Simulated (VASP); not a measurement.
VASP runs on AlPd (space group P2_13) share one base input (PBEsol GGA, plane waves, VASP's PBE PAW potentials (set 64)) and change the settings named in each case.

### KPOINTS
```
Automatic
0
G
 5 5 5
```

**INCAR**
```
! general
SYSTEM   =  AlPd
PREC     =  Accurate
ENCUT    =  300
LREAL    =  F
LASPH    =  T

! electronic loop
EDIFF    =  1E-6
NELM     =  100
ALGO     =  Normal
LMAXMIX  =  4

! smearing
ISMEAR   =  0
SIGMA    =  0.2

! functional
GGA      =  PS

! ions
ISIF     =  2

! output
LWAVE    =  F
LCHARG   =  F
```

File POSCAR:
```
AlPd
1
    4.7577690000     0.0000000000     0.0000000000
    0.0000000000     4.7577690000     0.0000000000
    0.0000000000     0.0000000000     4.7577690000
Al Pd
4 4
Direct
  0.8444500000   0.8444500000   0.8444500000
  0.6555500000   0.1555500000   0.3444500000
  0.3444500000   0.6555500000   0.1555500000
  0.1555500000   0.3444500000   0.6555500000
  0.1482300000   0.1482300000   0.1482300000
  0.3517700000   0.8517700000   0.6482300000
  0.6482300000   0.3517700000   0.8517700000
  0.8517700000   0.6482300000   0.3517700000
```

POTCAR, in this order: Al Pd (PBE.64 set). Program: vasp_std.

```tsv
change	E(σ→0) (eV/atom)	pressure (GPa)	largest force (eV/Å)	−TS (eV)
base run	-5.9391	11.12	0.040	-0.0383
GGA removed, POTCAR Al Pd (LDA.64 set)	-6.2988	___	___	-0.0383
GGA_COMPAT = .FALSE., LNONCOLLINEAR = .TRUE., LSORBIT = .TRUE., MAGMOM = 0.0 0.0 0.0 0.0 0.0 0.0 0.0 0.0 0.0 0.0 0.0 0.0 0.0 0.0 0.0 0.0 0.0 0.0 0.0 0.0 0.0 0.0 0.0 0.0, program vasp_ncl	-5.9556	11.12	0.040	___
KPOINTS 7×7×7 Γ-centred mesh	-5.9380	11.12	0.040	-0.0334
```

Q: Some entries are withheld; supply them.

A: 
- GGA removed, POTCAR Al Pd (LDA.64 set), pressure (GPa): 6.63
- GGA removed, POTCAR Al Pd (LDA.64 set), largest force (eV/Å): 0.012
- GGA_COMPAT = .FALSE., LNONCOLLINEAR = .TRUE., LSORBIT = .TRUE., MAGMOM = 0.0 0.0 0.0 0.0 0.0 0.0 0.0 0.0 0.0 0.0 0.0 0.0 0.0 0.0 0.0 0.0 0.0 0.0 0.0 0.0 0.0 0.0 0.0 0.0, program vasp_ncl, −TS (eV): -0.0379

Energies of different potentials or functionals have different zeros.  At 300 eV the pressure can carry a Pulay error.

Left out are runs that ran out of time, are held back, or changed the cell or the kind of run, fixed moments of cells without a moment, rows past the twelfth, gaps on odd meshes, pressures of charged cells and columns that move by less than the noise.

The structure comes from a computed database's AlPd entry (P2_13); how it stands against other phases isn't given here. The cell was not relaxed at this level, its lattice was scaled by up to 2.5 %.
